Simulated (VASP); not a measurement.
Level of theory: PBEsol GGA, VASP's PBE PAW potentials (set 64) (plane waves; VASP).

Input for VASP

**POSCAR**
```
CaIn2
1
    4.8637266918    -0.0000000000    -0.0000000000
   -2.4318633459     4.2121112004    -0.0000000000
    0.0000000000     0.0000000000     7.6586525578
Ca In
2 4
Direct
  1.0000000000   1.0000000000   0.7500000000
  1.0000000000   0.0000000000   0.2500000000
  0.3333330000   0.6666670000   0.9511657243
  0.6666670000   0.3333330000   0.0488342757
  0.6666670000   0.3333330000   0.4511657243
  0.3333330000   0.6666670000   0.5488342757
```

INCAR:
```
ALGO=Normal   ! blocked Davidson
NELM=100
PREC=Accurate
GGA=PS   ! PBEsol
LCHARG=.FALSE.
ENCUT=400   ! plane-wave cut-off (eV)
LREAL=.FALSE.   ! projection in real space or not
LMAXMIX=4   ! l cut-off of mixed one-centre charges
ISIF=3   ! ions, shape and volume
IBRION=2   ! conjugate gradients
SIGMA=0.1   ! width (eV)
ISMEAR=1
LWAVE=.FALSE.
SYSTEM=CaIn2
EDIFFG=-0.02   ! ionic stop
NSW=60   ! most ionic steps
LASPH=.TRUE.   ! aspherical one-centre terms
EDIFF=1E-6   ! SCF stop (eV)
```

**KPOINTS**
```
Automatic mesh
0
Gamma
7 7 4
0 0 0
```

POTCAR, in this order: Ca_sv In_d (PBE.64 set). Program: vasp_std.

Output of the run:

### OSZICAR
```
       N       E                     dE             d eps       ncg     rms          rms(c)
DAV:   1     0.759732301502E+03    0.75973E+03   -0.30045E+04  2064   0.180E+03
DAV:   2     0.609726268598E+02   -0.69876E+03   -0.68848E+03  2064   0.502E+02
DAV:   3    -0.128305589795E+02   -0.73803E+02   -0.73032E+02  2400   0.197E+02
DAV:   4    -0.193276824911E+02   -0.64971E+01   -0.64680E+01  3296   0.449E+01
DAV:   5    -0.196058826933E+02   -0.27820E+00   -0.27795E+00  3408   0.845E+00    0.865E+00
DAV:   6    -0.192451706698E+02    0.36071E+00   -0.99221E-01  3128   0.100E+01    0.417E+00
DAV:   7    -0.191772736509E+02    0.67897E-01   -0.22312E-01  2968   0.444E+00    0.111E+00
DAV:   8    -0.191704593727E+02    0.68143E-02   -0.42200E-02  3288   0.153E+00    0.240E-01
DAV:   9    -0.191705830211E+02   -0.12365E-03   -0.33724E-03  3200   0.427E-01    0.173E-01
DAV:  10    -0.191706486793E+02   -0.65658E-04   -0.32291E-04  2848   0.107E-01    0.558E-02
DAV:  11    -0.191706323161E+02    0.16363E-04   -0.13416E-04  2776   0.589E-02    0.243E-02
DAV:  12    -0.191706335889E+02   -0.12727E-05   -0.10391E-05  2456   0.170E-02    0.985E-03
DAV:  13    -0.191706335123E+02    0.76547E-07   -0.20663E-06  1792   0.109E-02
   1 F= -.19170634E+02 E0= -.19170167E+02  d E =-.191706E+02
       N       E                     dE             d eps       ncg     rms          rms(c)
DAV:   1    -0.191717918416E+02   -0.11583E-02   -0.83534E-02  2961   0.194E+00    0.194E-01
DAV:   2    -0.191710936951E+02    0.69815E-03   -0.27991E-03  2909   0.573E-01    0.896E-02
DAV:   3    -0.191708955701E+02    0.19812E-03   -0.67284E-04  2984   0.249E-01    0.317E-02
DAV:   4    -0.191708913630E+02    0.42071E-05   -0.11336E-04  3024   0.809E-02    0.206E-02
DAV:   5    -0.191708874735E+02    0.38894E-05   -0.16444E-05  3432   0.316E-02    0.989E-03
DAV:   6    -0.191708864253E+02    0.10483E-05   -0.21126E-06  1596   0.137E-02    0.249E-03
DAV:   7    -0.191708863962E+02    0.29093E-07   -0.47916E-07  1226   0.587E-03
   2 F= -.19170886E+02 E0= -.19170375E+02  d E =-.252884E-03
       N       E                     dE             d eps       ncg     rms          rms(c)
DAV:   1    -0.191722176975E+02   -0.13313E-02   -0.11262E-01  2939   0.226E+00    0.225E-01
DAV:   2    -0.191712762674E+02    0.94143E-03   -0.37532E-03  2879   0.664E-01    0.104E-01
DAV:   3    -0.191710104152E+02    0.26585E-03   -0.90863E-04  2960   0.289E-01    0.368E-02
DAV:   4    -0.191710055641E+02    0.48510E-05   -0.15328E-04  3029   0.942E-02    0.240E-02
DAV:   5    -0.191710008679E+02    0.46962E-05   -0.22432E-05  3472   0.370E-02    0.117E-02
DAV:   6    -0.191709996411E+02    0.12268E-05   -0.30890E-06  1972   0.159E-02    0.309E-03
DAV:   7    -0.191709996108E+02    0.30268E-07   -0.56679E-07  1254   0.682E-03
   3 F= -.19171000E+02 E0= -.19170436E+02  d E =-.366099E-03
```

File OUTCAR:
```
------------------------ aborting loop because EDIFF is reached ----------------------------------------
  FORCE on cell =-STRESS in cart. coord.  units (eV):
  Direction    XX          YY          ZZ          XY          YZ          ZX
  --------------------------------------------------------------------------------------
  Total       -0.0976182     -0.0976182     -0.0686710     -0.0000000     -0.0000000      0.0000000
  in kB       -0.9948371     -0.9948372     -0.6998331     -0.0000000     -0.0000000      0.0000000
  external PRESSURE =      -0.8965024 kB  Pullay stress =       0.0000000 kB
  volume of cell :      157.21
      direct lattice vectors                 reciprocal lattice vectors
     4.870699828 -0.000000000  0.000000000     0.205309306  0.118535374 -0.000000000
    -2.435349914  4.218150115 -0.000000000     0.000000000  0.237070747 -0.000000000
     0.000000000  0.000000000  7.652018865     0.000000000  0.000000000  0.130684466
  FREE ENERGIE OF THE ION-ELECTRON SYSTEM (eV)
  ---------------------------------------------------
  free  energy   TOTEN  =       -19.1709996108 eV

  energy  without entropy=      -19.1693090373  energy(sigma->0) =      -19.17043609

 reached required accuracy - stopping structural energy minimisation
```
(Selected blocks of OUTCAR.)

CONTCAR:
```
CaIn2
   1.00000000000000
     4.8706998282237466   -0.0000000000000000    0.0000000000000000
    -2.4353499141118733    4.2181501150988003   -0.0000000000000000
     0.0000000000000000    0.0000000000000000    7.6520188652595618
  Ca              In
     2     4
Direct
     0.0000000000000000    1.0000000000000000    0.7500000000000000
     0.0000000000000000    0.0000000000000000    0.2500000000000000
     0.3333330000000032    0.6666669999999968    0.9516078558382651
     0.6666669999999968    0.3333330000000032    0.0483921441617349
     0.6666669999999968    0.3333330000000032    0.4516078558382651
     0.3333330000000032    0.6666669999999968    0.5483921441617349
```

**OUTCAR**
```
 val. band max:        6.2293217427   @ k =   0.1429   0.0000   0.0000

 cond. band min:       6.2798403027   @ k =   0.4286   0.0000   0.2500


 Fermi energy:         6.2551602989

 k-point     1 :       0.0000    0.0000    0.0000
  band No.  band energies     occupation
      1     -34.9326      2.00000
      2     -34.9258      2.00000
      3     -16.1113      2.00000
      4     -16.0574      2.00000
      5     -16.0574      2.00000
      6     -16.0452      2.00000
      7     -16.0452      2.00000
      8     -16.0022      2.00000
      9      -8.4422      2.00000
     10      -8.4422      2.00000
     11      -8.4175      2.00000
     12      -8.4092      2.00000
     13      -8.4092      2.00000
     14      -8.3844      2.00000
     15      -8.3844      2.00000
     16      -8.2973      2.00000
     17      -8.2973      2.00000
     18      -8.2584      2.00000
     19      -8.1492      2.00000
     20      -8.0433      2.00000
     21      -8.0433      2.00000
     22      -8.0405      2.00000
     23      -8.0405      2.00000
     24      -7.9893      2.00000
     25      -7.9893      2.00000
     26      -7.9603      2.00000
     27      -7.9590      2.00000
     28      -7.9590      2.00000
     29      -2.5268      2.00000
     30      -0.6296      2.00000
     31       1.5311      2.00000
     32       5.1451      2.00000
     33       5.1451      2.00000
     34       6.3247      0.08362
     35       6.7609     -0.00000
     36       7.2947     -0.00000
     37       7.2947     -0.00000
     38       7.3548     -0.00000
     39       7.3548     -0.00000
     40       7.4407     -0.00000
     41       7.7535     -0.00000
     42       7.7535     -0.00000
     43       8.8212      0.00000

 k-point     2 :       0.1429    0.0000    0.0000
  band No.  band energies     occupation
      1     -34.9326      2.00000
      2     -34.9257      2.00000
      3     -16.1105      2.00000
      4     -16.0602      2.00000
      5     -16.0578      2.00000
...
```

Unless said otherwise, spin-orbit coupling is left out, though it shifts the bands of the heavy elements here.

The structure comes from a computed database's CaIn2 entry (P6_3/mmc); how it stands against other phases isn't given here. This run relaxes it. Symmetry was kept, so distortions that lower it aren't found. The start is the result of an earlier pass.
